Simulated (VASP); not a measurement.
Calculation: r2SCAN meta-GGA, VASP's PBE PAW potentials (set 64) (plane waves; VASP 6.6.1).

VASP ran on this input.

### INCAR
```
LCHARG=.FALSE.
ISMEAR=1
LASPH=.TRUE.   # aspherical one-centre terms
LREAL=.FALSE.
SIGMA=0.1
EDIFF=1E-7
METAGGA=R2SCAN
ENCUT=520   # plane-wave cut-off (eV)
LMIXTAU=.TRUE.
SYSTEM=HgS
ISIF=2
PREC=Accurate
LMAXMIX=6
LWAVE=.FALSE.
NELM=100   # most electronic steps
ALGO=Normal   # blocked Davidson
```

**POSCAR**
```
HgS
1.0
  0.0000000000   2.9080509900   2.9080509900
  2.9080509900   0.0000000000   2.9080509900
  2.9080509900   2.9080509900   0.0000000000
Hg S
1 1
Direct
  0.0000000000   0.0000000000   0.0000000000
  0.2500000000   0.2500000000   0.2500000000
```

File KPOINTS:
```
Regular mesh
0
gamma
11 11 11
0 0 0
```

POTCAR, in this order: Hg S (PBE.64 set). Program: vasp_std.

The resulting files:

File OSZICAR:
```
       N       E                     dE             d eps       ncg     rms          rms(c)
DAV:   1     0.580023330767E+02    0.58002E+02   -0.91429E+03  1496   0.128E+03
DAV:   2    -0.585232992145E+02   -0.11653E+03   -0.10998E+03  1611   0.293E+02
DAV:   3    -0.634011948403E+02   -0.48779E+01   -0.48547E+01  1781   0.621E+01
DAV:   4    -0.634371405697E+02   -0.35946E-01   -0.35937E-01  1561   0.552E+00
DAV:   5    -0.634376160064E+02   -0.47544E-03   -0.47543E-03  1766   0.631E-01    0.114E+01
DAV:   6    -0.576139341582E+02    0.58237E+01   -0.37923E+00  1471   0.319E+01    0.123E+01
DAV:   7    -0.576088243080E+02    0.51099E-02   -0.35591E-01  1456   0.745E+00    0.717E+00
DAV:   8    -0.575536645065E+02    0.55160E-01   -0.28233E-01  1456   0.515E+00    0.145E+00
DAV:   9    -0.576737414478E+02   -0.12008E+00   -0.14256E-01  1456   0.381E+00    0.387E-01
DAV:  10    -0.577012627429E+02   -0.27521E-01   -0.16092E-02  1476   0.125E+00    0.229E-01
DAV:  11    -0.576972289735E+02    0.40338E-02   -0.39090E-03  1531   0.723E-01    0.207E-01
DAV:  12    -0.577019462800E+02   -0.47173E-02   -0.17959E-03  1476   0.424E-01    0.901E-02
DAV:  13    -0.576986298363E+02    0.33164E-02   -0.30476E-03  1456   0.583E-01    0.691E-02
DAV:  14    -0.577019915173E+02   -0.33617E-02   -0.69517E-04  1456   0.272E-01    0.337E-02
DAV:  15    -0.577022971896E+02   -0.30567E-03   -0.72864E-05  1586   0.856E-02    0.331E-02
DAV:  16    -0.577024687427E+02   -0.17155E-03   -0.12975E-04  1476   0.110E-01    0.632E-03
DAV:  17    -0.577024765772E+02   -0.78345E-05   -0.59626E-06  1521   0.232E-02    0.777E-03
DAV:  18    -0.577024777893E+02   -0.12121E-05   -0.76727E-07  1511   0.996E-03    0.377E-03
DAV:  19    -0.577024776228E+02    0.16652E-06   -0.24349E-07  1601   0.381E-03    0.195E-03
DAV:  20    -0.577024775158E+02    0.10701E-06   -0.71342E-08  1041   0.296E-03    0.168E-03
DAV:  21    -0.577024777202E+02   -0.20448E-06   -0.48954E-08  1013   0.236E-03    0.351E-04
DAV:  22    -0.577024777120E+02    0.82805E-08   -0.20044E-09   748   0.560E-04
   1 F= -.57702478E+02 E0= -.57702528E+02  d E =0.151108E-03
```

**OUTCAR**
```
------------------------ aborting loop because EDIFF is reached ----------------------------------------
  FORCE on cell =-STRESS in cart. coord.  units (eV):
  Direction    XX          YY          ZZ          XY          YZ          ZX
  --------------------------------------------------------------------------------------
  Total        1.2847390      1.2847390      1.2847390     -0.0000000     -0.0000000      0.0000000
  in kB       41.8494188     41.8494188     41.8494188     -0.0000000     -0.0000000      0.0000000
  external PRESSURE =      41.8494188 kB  Pullay stress =       0.0000000 kB
  volume of cell :       49.19
      direct lattice vectors                 reciprocal lattice vectors
     0.000000000  2.908050990  2.908050990    -0.171936463  0.171936463  0.171936463
     2.908050990  0.000000000  2.908050990     0.171936463 -0.171936463  0.171936463
     2.908050990  2.908050990  0.000000000     0.171936463  0.171936463 -0.171936463
 POSITION                                       TOTAL-FORCE (eV/Angst)
 -----------------------------------------------------------------------------------
      0.00000      0.00000      0.00000        -0.000000     -0.000000     -0.000000
      1.45403      1.45403      1.45403         0.000000      0.000000      0.000000
 -----------------------------------------------------------------------------------
    total drift:                               -0.000000     -0.000000     -0.000000
  FREE ENERGIE OF THE ION-ELECTRON SYSTEM (eV)
  ---------------------------------------------------
  free  energy   TOTEN  =       -57.7024777120 eV

  energy  without entropy=      -57.7026288197  energy(sigma->0) =      -57.70252808
```
(Selected blocks of OUTCAR.)

**OUTCAR**
```
 val. band max:        2.0029761490   @ k =   0.0909   0.0000   0.0000

 cond. band min:       2.0922517519   @ k =   0.0000   0.0000   0.0000


 Fermi energy:         2.0895475009

 k-point     1 :       0.0000    0.0000    0.0000
  band No.  band energies     occupation
      1     -11.9202      2.00000
      2      -5.4157      2.00000
      3      -5.4157      2.00000
      4      -5.4157      2.00000
      5      -4.3999      2.00000
      6      -4.3999      2.00000
      7       1.9531      2.06600
      8       2.0923      0.95425
      9       2.0923      0.95424
     10       2.0923      0.95424
     11       8.5062      0.00000
     12       8.5062      0.00000
     13       8.5062      0.00000

 k-point     2 :       0.0909    0.0000    0.0000
  band No.  band energies     occupation
      1     -11.8767      2.00000
      2      -5.4009      2.00000
      3      -5.3935      2.00000
      4      -5.3935      2.00000
      5      -4.4018      2.00000
      6      -4.4018      2.00000
      7       1.0466      2.00000
      8       2.0030      2.01000
      9       2.0030      2.01000
     10       2.8564     -0.00000
     11       8.2267      0.00000
     12       8.6301      0.00000
     13       8.6301      0.00000

 k-point     3 :       0.1818    0.0000    0.0000
  band No.  band energies     occupation
      1     -11.7583      2.00000
      2      -5.3365      2.00000
      3      -5.3365      2.00000
      4      -5.3344      2.00000
      5      -4.4018      2.00000
      6      -4.4018      2.00000
      7      -0.0563      2.00000
      8       1.7710      2.00006
      9       1.7710      2.00006
     10       3.4976     -0.00000
     11       7.9435      0.00000
     12       8.9176      0.00000
     13       8.9176      0.00000

 k-point     4 :       0.2727    0.0000    0.0000
  band No.  band energies     occupation
      1     -11.5992      2.00000
      2      -5.2687      2.00000
      3      -5.2687      2.00000
...
```

Unless said otherwise, spin-orbit coupling is left out, though it shifts the bands of the heavy elements here.

The compound is HgS in the zinc blende structure, metacinnabar; cinnabar is the stable form. This cell is one point of a volume scan, at 0.94 of the reference volume.
